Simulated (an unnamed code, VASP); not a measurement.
## RuIBr: VASP beside the unnamed code

Aim: how closely do two programs agree when they are given the same cell, functional and k mesh? The cell is taken from a series of runs on this material, whose earlier steps may have relaxed, scaled, displaced or heated it; both programs get it as it stands.

Calculated with the unnamed code; plane waves, with VASP 6.6.1 beside it; HSE06.

## 1. Set-up

The cell holds 3 atoms: 1 Ru, 1 Br and 1 I. Cell: a = 3.905 Å, b = 3.905 Å, c = 28.700 Å, α = 90.0°, β = 90.0°, γ = 120.0°. Vacuum lies along c.

Structure file:

```
Ru Br I
1.0
     3.90483    0.00000    0.00000
    -1.95242    3.38168    0.00000
     0.00000    0.00000   28.70000
Ru Br I
1 1 1
Direct
  0.00000 0.00000 0.49917
  0.33333 0.66667 0.54748
  0.66667 0.33333 0.45252
```

## 2. VASP: single point, HSE06

A single point takes one fixed geometry, so differences don't come from the geometry; what else differs is listed under the comparison.

Lines of VASP's logs that name or quote its potential files are left out.

The run reads the wave functions of an earlier VASP run, which isn't shown here.

INCAR

```
SYSTEM = RuIBr
PREC = Accurate
ENCUT = 400
EDIFF = 1E-06
NELM = 100
ISMEAR = 0
SIGMA = 0.01
LREAL = .FALSE.
ALGO = Normal
LHFCALC = .TRUE.
AEXX = 0.25
GGA = PE
HFSCREEN = 0.208
LASPH = .TRUE.
NBANDS = 20
PRECFOCK = Fast
LORBIT = 11
LWAVE = .FALSE.
LCHARG = .FALSE.
NCORE = 8
ISIF = 2
LDIPOL = .TRUE.
IDIPOL = 3
DIPOL = 0.5 0.5 0.5
LVHAR = .TRUE.
```

POSCAR

```
RuIBr
1.0
    3.9048318682      0.0000000000      0.0000000000
   -1.9524159341      3.3816835953      0.0000000000
    0.0000000000      0.0000000000     28.7000000000
Ru Br I
1 1 1
Direct
    0.0000000000      0.0000000000      0.4991747344
    0.3333333333      0.6666666667      0.5474805830
    0.6666666667      0.3333333333      0.4525194170
```

KPOINTS

```
Automatic mesh
0
Gamma
3 3 1
0 0 0
```

Potentials, in the order of the species: Ru_pv, Br and I (PBE family, release 64).

Run with:

```sh
mpirun -np 8 vasp_std
```

Numbers of over 12 decimals in the logs are rounded to 6 here.

The program printed:

```text
[banner, memory and clock lines left out]
running    8 mpi-ranks, on    1 nodes
 distrk:  each k-point on    8 cores,    1 groups
 distr:  one band on    8 cores,    1 groups

 POSCAR found type information on POSCAR RuBrI
 POSCAR found :  3 types and       3 ions
|                                                                             |
|           W    W    AA    RRRRR   N    N  II  N    N   GGGG   !!!           |
|           W    W   A  A   R    R  NN   N  II  NN   N  G    G  !!!           |
|           W    W  A    A  R    R  N N  N  II  N N  N  G       !!!           |
|           W WW W  AAAAAA  RRRRR   N  N N  II  N  N N  G  GGG   !            |
|           WW  WW  A    A  R   R   N   NN  II  N   NN  G    G                |
|           W    W  A    A  R    R  N    N  II  N    N   GGGG   !!!           |
|                                                                             |
|     For optimal performance we recommend to set                             |
|       NCORE = 2 up to number-of-cores-per-socket                            |
|     NCORE specifies how many cores store one orbital (NPAR=cpu/NCORE).      |
|     This setting can greatly improve the performance of VASP for DFT.       |
|     The default, NCORE=1 might be grossly inefficient on modern             |
|     multi-core architectures or massively parallel machines. Do your        |
|     Unfortunately you need to use the default for GW and RPA                |
|     calculations (for HF NCORE is supported but not extensively tested      |
|     yet).                                                                   |
|                                                                             |

 LDA part: xc-table for (Slater+PW92), standard interpolation
 found WAVECAR, reading the header
 POSCAR, INCAR and KPOINTS ok, starting setup
 FFT: planning ... GRIDC
 FFT: planning ... GRID_SOFT
 FFT: planning ... GRID
 reading WAVECAR
 the WAVECAR file was read successfully
 initial charge from wavefunction
 entering main loop
       N       E                     dE             d eps       ncg     rms          rms(c)
DAV:   1    -0.162311025417E+02   -0.16231E+02   -0.16386E+00   132   0.752E+00    0.389E+00
DAV:   2    -0.162671500213E+02   -0.36047E-01   -0.14063E-01   128   0.226E+00    0.269E+00
DAV:   3    -0.162685676298E+02   -0.14176E-02   -0.89761E-03   148   0.501E-01    0.174E+00
DAV:   4    -0.162676671050E+02    0.90052E-03   -0.12197E-03   156   0.313E-01    0.107E+00
DAV:   5    -0.162673728686E+02    0.29424E-03   -0.27780E-04   152   0.109E-01    0.627E-01
DAV:   6    -0.162672504563E+02    0.12241E-03   -0.98408E-05   168   0.566E-02    0.367E-01
DAV:   7    -0.162672075904E+02    0.42866E-04   -0.31207E-05   164   0.300E-02    0.218E-01
DAV:   8    -0.162671910322E+02    0.16558E-04   -0.10939E-05   152   0.212E-02    0.130E-01
DAV:   9    -0.162671865220E+02    0.45102E-05   -0.51545E-06   140   0.125E-02    0.762E-02
DAV:  10    -0.162671874065E+02   -0.88457E-06   -0.31045E-06   120   0.884E-03
   1 F= -.16267187E+02 E0= -.16267187E+02  d E =-.345021E-49
```

OUTCAR, selected parts (step 2):

```text
ion  position               nearest neighbor table
   1  0.000  0.000  0.499-   3 2.62   3 2.62   3 2.62   2 2.65   2 2.65   2 2.65
   2  0.333  0.667  0.547-   1 2.65   1 2.65   1 2.65
   3  0.667  0.333  0.453-   1 2.62   1 2.62   1 2.62

  LATTYP: Found a hexagonal cell.
 ALAT       =     3.9048318682
 C/A-ratio  =     7.3498683090

 Subroutine GETGRP returns: Found  6 space group operations
 (whereof  6 operations were pure point group operations)

The static configuration has the point symmetry C_3v.

 Found      3 irreducible k-points:

   k-points           NKPTS =      3   k-points in BZ     NKDIM =      9   number of bands    NBANDS=     20

   dimension x,y,z NGX =    28 NGY =   28 NGZ =  192
   dimension x,y,z NGXF=    56 NGYF=   56 NGZF=  384

   ENCUT  =  400.0 eV  29.40 Ry    5.42 a.u.   6.37  6.37 46.80*2*pi/ulx,y,z

   NELECT =      28.0000    total number of electrons

 k-points in reciprocal lattice and weights: Automatic mesh
   0.00000000  0.00000000  0.00000000       0.111
   0.33333333 -0.00000000  0.00000000       0.667
   0.33333333  0.33333333  0.00000000       0.222

  exchange ACFDT corr.  =         0.00000000  see jH, gK, PRB 81, 115126

 dipolmoment           0.000000      0.000000      0.073567 electrons x Angstroem

 average (electrostatic) potential at core
       1 -75.8051       2 -65.4540       3 -96.0324

 E-fermi :  -3.8577

 k-point     1 :       0.0000    0.0000    0.0000
  band No.  band energies     occupation
    ...
     10      -5.3528      2.00000
     11      -5.3528      2.00000
     12      -4.8985      2.00000
     13      -4.8985      2.00000
     14      -3.9609      2.00000
     15      -0.1276      0.00000
     16      -0.1276      0.00000
     17       1.0992      0.00000
     18       1.7921      0.00000
     19       1.9953      0.00000
    ...

 k-point     2 :       0.3333   -0.0000    0.0000
  band No.  band energies     occupation
    ...
     10      -6.7118      2.00000
     11      -5.9712      2.00000
     12      -4.6543      2.00000
     13      -4.2779      2.00000
     14      -3.9665      2.00000
     15      -0.8027      0.00000
     16      -0.3585      0.00000
     17       2.1078      0.00000
     18       2.9878      0.00000
     19       3.3634      0.00000
    ...

 k-point     3 :       0.3333    0.3333    0.0000
  band No.  band energies     occupation
    ...
     10      -7.0627      2.00000
     11      -6.9405      2.00000
     12      -4.7634      2.00000
     13      -4.0652      2.00000
     14      -4.0501      2.00000
     15      -0.9433      0.00000
     16      -0.5309      0.00000
     17       3.4139      0.00000
     18       3.9173      0.00000
     19       4.8688      0.00000
    ...

  Total       -1.0132684     -1.0132684     -0.2895745      0.0000000      0.0000000      0.0000000
  in kB       -4.2836886     -4.2836886     -1.2242038      0.0000000      0.0000000      0.0000000
  external PRESSURE =      -3.2638603 kB  Pullay stress =       0.0000000 kB

  energy-cutoff  :      400.00
  volume of cell :      378.98
      direct lattice vectors                 reciprocal lattice vectors
     3.904831868  0.000000000  0.000000000     0.256092972  0.147855347  0.000000000
    -1.952415934  3.381683595  0.000000000     0.000000000  0.295710693  0.000000000
     0.000000000  0.000000000 28.700000000     0.000000000  0.000000000  0.034843206

 POSITION                                       TOTAL-FORCE (eV/Angst)
 -----------------------------------------------------------------------------------
      0.00000      0.00000     14.32631         0.000000      0.000000      0.482998
     -0.00000      2.25446     15.71269        -0.000000      0.000000     -0.295957
      1.95242      1.12723     12.98731         0.000000     -0.000000     -0.187041
 -----------------------------------------------------------------------------------
    total drift:                               -0.000000     -0.000000     -0.003651

  FREE ENERGIE OF THE ION-ELECTRON SYSTEM (eV)
  ---------------------------------------------------
  free  energy   TOTEN  =       -16.2671874065 eV

  energy  without entropy=      -16.2671874065  energy(sigma->0) =      -16.26718741

 vacuum level on the upper side and lower side of the slab         2.599         1.591

 total charge
# of ion       s       p       d       tot
------------------------------------------
    1        0.254   6.183   6.119  12.555
    2        1.602   3.231   0.035   4.868
    3        1.499   2.827   0.073   4.399
--------------------------------------------------
tot          3.355  12.241   6.226  21.822
```

This run has no spin polarisation, so a moment on Ru, if there is one, isn't seen.

(Continued in part 2 of 2.)

[Lines on the potential files, build, host, timing and source positions are cut from VASP's logs without a mark.]

[Logs are printed without paths, hosts, clocks, repeated set-up lines and the standing remarks that a program may print on its own settings, such as how far it seeks lower states.]

[Hosts, paths, dates, database ids (printed as entryN), source tags and the programs' standing remarks are cut or masked in the printed files.]

[VASP runs that did not converge can be left out without a line of their own.]
